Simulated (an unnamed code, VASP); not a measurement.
# Cross-check of Ge (amorphous Ge) between VASP and the unnamed code, part 2 of 2

One calculation is typed for both programs; each brings its own data sets. How far apart do they land? Of the first pair: The structure shown is the start of the unnamed-code relaxation below; VASP solves that cell, so the two are compared at the walk's first step.

VASP 6.6.1 and the unnamed code.

So far. Step 3 (VASP: single point, PBE, start cell, pair 1): The run ends at a pressure of 3.60 GPa, with forces up to 1.5 eV/Å.

**4. Comparison**

Known differences besides the potentials themselves: the cutoff is 420 eV in the unnamed code and 410 eV in VASP (PREC = Accurate, projectors in real space). Total energies have different zeros and are not compared.

Forces on 8 of the 83 atoms, those with the largest forces and the largest differences (eV/Å; atoms numbered as in POSCAR):

| atom | unnamed code x, y, z | VASP x, y, z |
| --- | --- | --- |
| Ge11 | -0.727, 0.530, 1.106 | -0.722, 0.527, 1.101 |
| Ge16 | -0.483, 1.074, -0.162 | -0.483, 1.066, -0.160 |
| Ge22 | 0.496, 0.893, -0.761 | 0.490, 0.898, -0.756 |
| Ge25 | -1.262, -0.126, -0.421 | -1.262, -0.124, -0.422 |
| Ge47 | -0.370, 1.118, -0.905 | -0.371, 1.111, -0.902 |
| Ge52 | -0.831, -0.721, 0.925 | -0.829, -0.716, 0.920 |
| Ge71 | -1.199, 0.839, -0.331 | -1.203, 0.834, -0.333 |
| Ge81 | 0.579, -1.206, -0.484 | 0.579, -1.200, -0.483 |

The forces differ by 2.8 meV/Å r.m.s., which is 0.6 % of the r.m.s. force of 0.483 eV/Å (both taken over all components).

**5. The unnamed code: relaxation, PBE**

This run makes the geometry at which the two programs are then compared.

The structure compared here is the end of the unnamed-code relaxation.

This is the run of step 2 again, met here at its other cell.

**6. VASP: single point, PBE, relaxed atoms in a fixed cell, pair 2**

The same cell, functional, mesh and smearing now go to VASP, with its own data sets.

Input file INCAR:

```
SYSTEM = Ge
PREC = Accurate
ENCUT = 410
EDIFF = 1E-06
NELM = 120
ISMEAR = -1
SIGMA = 0.05
LREAL = Auto
ALGO = Normal
GGA = PE
NBANDS = 680
LORBIT = 11
LWAVE = .FALSE.
LCHARG = .FALSE.
ISIF = 2
LASPH = .TRUE.
GGA_COMPAT = .FALSE.
EFERMI = MIDGAP
NCORE = 2
```

Input file POSCAR:

```
Ge
1.0
   12.3432000000      0.0000000000      0.0000000000
    0.0000000000     12.3432000000      0.0000000000
    0.0000000000      0.0000000000     12.3432000000
Ge
83
Direct
    0.4946400000      0.8645900000      0.8773600000
    0.5949400000      0.5163500000      0.9497200000
    0.4665300000      0.9109300000      0.6776000000
    0.9136100000      0.8667700000      0.0958000000
    0.5765700000      0.3679200000      0.6140300000
    0.7191600000      0.8777000000      0.7373400000
    0.3630100000      0.9753100000      0.1583400000
    0.2007100000      0.0863400000      0.5004500000
    0.0469100000      0.6832500000      0.3041300000
    0.3656900000      0.3136600000      0.1020200000
    0.6887000000      0.1832900000      0.5998100000
    0.0680600000      0.7338000000      0.1108900000
    0.8852700000      0.6497000000      0.8544500000
    0.9619000000      0.4700000000      0.6184500000
    0.2487800000      0.2807000000      0.5095000000
    0.5510000000      0.2878500000      0.1746800000
    0.2822300000      0.1325600000      0.0640900000
    0.8286400000      0.1913300000      0.0492600000
    0.1561100000      0.8523800000      0.7893500000
    0.4065600000      0.4958800000      0.0052600000
    0.4683500000      0.1090200000      0.5728500000
    0.8463600000      0.1473600000      0.4765200000
    0.3927300000      0.7565500000      0.5738700000
    0.7552200000      0.2730900000      0.3527200000
    0.7483500000      0.1155900000      0.7769500000
    0.3896700000      0.8265000000      0.3849000000
    0.3938000000      0.0325100000      0.3687100000
    0.2768600000      0.5832900000      0.8832900000
    0.8473700000      0.5079600000      0.1379500000
    0.3640500000      0.6431100000      0.1480300000
    0.6161000000      0.5625000000      0.3119000000
    0.2635700000      0.9911900000      0.6737200000
    0.0987600000      0.9940200000      0.3516000000
    0.8445800000      0.5715300000      0.4763300000
    0.8346100000      0.2775900000      0.8676200000
    0.1478600000      0.3081900000      0.8482100000
    0.7979100000      0.8417500000      0.2642600000
    0.6321100000      0.8595700000      0.3956800000
    0.1937000000      0.7918000000      0.5768700000
    0.1189000000      0.5348500000      0.4134800000
    0.9834400000      0.3004800000      0.7384000000
    0.6470800000      0.4697900000      0.1341700000
    0.6449500000      0.8186100000      0.1272700000
    0.6218100000      0.7157900000      0.9389700000
    0.8471000000      0.6434200000      0.2915000000
    0.6978700000      0.4363500000      0.4612400000
    0.0618400000      0.2894000000      0.2601900000
    0.6272800000      0.1498000000      0.0554600000
    0.9227700000      0.0188400000      0.7254900000
    0.9025700000      0.9584000000      0.4128100000
    0.5140300000      0.7328800000      0.2531200000
    0.5645400000      0.1751800000      0.3421900000
    0.8756600000      0.3187800000      0.1981500000
    0.0118800000      0.7301400000      0.7109500000
    0.9757100000      0.0505000000      0.0538600000
    0.2816900000      0.5445600000      0.3027000000
    0.7847400000      0.5321700000      0.7248100000
    0.9860300000      0.5738000000      0.0077900000
    0.2873000000      0.3294600000      0.7007700000
    0.4510700000      0.4932500000      0.4034500000
    0.4463400000      0.2989400000      0.4599500000
    0.5838400000      0.1963400000      0.8653800000
    0.6355600000      0.6718200000      0.7061300000
    0.1480500000      0.4624200000      0.9822700000
    0.2308400000      0.1248500000      0.8674700000
    0.4802900000      0.5743300000      0.5983100000
    0.2590700000      0.8076400000      0.0893000000
    0.6386500000      0.9801100000      0.5664600000
    0.3071100000      0.7804300000      0.8991900000
    0.0620200000      0.0122400000      0.8734900000
    0.1774000000      0.8145000000      0.3768000000
    0.0122000000      0.1564000000      0.5952900000
    0.0589700000      0.3418500000      0.4569200000
    0.5347800000      0.9686000000      0.0505900000
    0.2042800000      0.4067100000      0.1753700000
    0.3103100000      0.5254700000      0.6967300000
    0.7302300000      0.7343100000      0.5352600000
    0.4090900000      0.1790100000      0.7661200000
    0.1349600000      0.5881600000      0.6097100000
    0.6661000000      0.3840400000      0.8127400000
    0.1157400000      0.1120400000      0.1865100000
    0.7992000000      0.8214400000      0.9265800000
    0.8954600000      0.8558300000      0.5958600000
```

Input file KPOINTS:

```
Automatic mesh
0
Gamma
1 1 1
0 0 0
```

The projector-augmented-wave data sets are Ge_d (PBE family, release 64).

On the command line:

```console
$ mpirun -np 8 vasp_gam
```

Numbers of over 12 decimals in the logs are rounded to 6 here.

What it wrote:

```text
[... set-up lines as in an earlier step ...]
 entering main loop
       N       E                     dE             d eps       ncg     rms          rms(c)
DAV:   1     0.219830707216E+05    0.21983E+05   -0.41020E+05  1384   0.485E+03
DAV:   2     0.508998155236E+04   -0.16893E+05   -0.16273E+05  1360   0.108E+03
DAV:   3     0.656797450255E+03   -0.44332E+04   -0.42430E+04  1360   0.299E+02
DAV:   4    -0.261010517419E+03   -0.91781E+03   -0.83655E+03  1536   0.127E+02
[...]
DAV:  16    -0.357269711953E+03   -0.34551E-04   -0.31152E-04  1888   0.557E-02    0.622E-03
DAV:  17    -0.357269717466E+03   -0.55125E-05   -0.62206E-05  1448   0.423E-02    0.315E-03
DAV:  18    -0.357269717869E+03   -0.40338E-06   -0.77044E-06  1312   0.213E-02
   1 F= -.35726972E+03 E0= -.35723323E+03  d E =-.729722E-01
```

OUTCAR, selected parts (step 6):

```text
  FREE ENERGIE OF THE ION-ELECTRON SYSTEM (eV)
  ---------------------------------------------------
  free  energy   TOTEN  =      -357.2697178689 eV

  energy  without entropy=     -357.1967456342  energy(sigma->0) =     -357.23323175
```

The run ends at a pressure of 1.43 GPa, with forces up to 0.038 eV/Å.

**7. Differences**

Compared:

| quantity | unnamed code | VASP | difference |
| --- | --- | --- | --- |
| gap on the k mesh (eV) | 0.261 | 0.260 | 0.000 |

The largest component of a force difference here is 7 meV/Å. A gap on the mesh is an upper bound, since the band edges may lie between its points.

**8. Results**

```json
{
  "r.m.s. force difference (single point, PBE, start cell, pair 1)": "0.58 % of the r.m.s. force",
  "difference in gap on the k mesh (single point, PBE, relaxed atoms in a fixed cell, pair 2)": "3.1e-4 eV"
}
```

**Reading.** The r.m.s. force difference is 0.58 % of the r.m.s. force (single point, PBE, start cell, pair 1), within the 3 % picked in this series as the mark of a large difference. Such differences can come from data sets, numerical settings and the points named under the comparisons, not from the functional's error against experiment.

[Lines on the potential files, build, host, timing and source positions are cut from VASP's logs without a mark.]

[Logs are printed without paths, hosts, clocks, repeated set-up lines and the standing remarks that a program may print on its own settings, such as how far it seeks lower states.]

[Hosts, paths, dates, database ids (printed as entryN), source tags and the programs' standing remarks are cut or masked in the printed files.]

[VASP runs that did not converge can be left out without a line of their own.]
